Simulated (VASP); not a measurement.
Consider the following.

```
CELL_PARAMETERS angstrom
      3.67072     0.00000     0.00000
     -1.83536     3.17894     0.00000
      0.00000     0.00000     6.24712
ATOMIC_POSITIONS crystal
  Sn 0.00000 0.00000 0.00000
  S  0.33333 0.66667 0.25000
  S  0.66667 0.33333 0.75000
```

These are r2SCAN meta-GGA, VASP's PBE PAW potentials (set 64) (plane waves; VASP) values and carry that method's errors. Settings: PREC = Normal, EDIFF = 1E-5, 400 eV cut-off, 9×9×5 Γ-centred mesh, Gaussian smearing of 0.050 eV, potentials Sn_d S.

Question: The ions are relaxed. Predict the relaxed structure.

Answer: 
```
CELL_PARAMETERS angstrom
      3.67072     0.00000     0.00000
     -1.83536     3.17894     0.00000
      0.00000     0.00000     6.24712
ATOMIC_POSITIONS crystal
  Sn 0.00000 0.00000 0.00000
  S  0.33333 0.66667 0.23401
  S  0.66667 0.33333 0.76599
```
Space group P-3m1 (164), at a tolerance of 0.03 Å.

Question: How much energy does the relaxation gain?

Answer: The energy (σ→0) changes by -36.4 meV/atom, in 4 ionic steps.

| step | E(σ→0) (eV) | max force (eV/Å) | pressure (GPa) | volume (Å³) |
|---|---|---|---|---|
| 1 | -42.1212 | 1.076 | -3.89 | 72.90 |
| 2 | -42.2050 | 0.542 | -1.94 | 72.90 |
| 3 | -42.2295 | 0.090 | 0.45 | 72.90 |
| 4 | -42.2305 | 0.009 | 0.09 | 72.90 |

The compound is SnS2 in the 1T layered structure. This run relaxes the ions in a fixed cell. Symmetry was kept, so distortions that lower it aren't found.
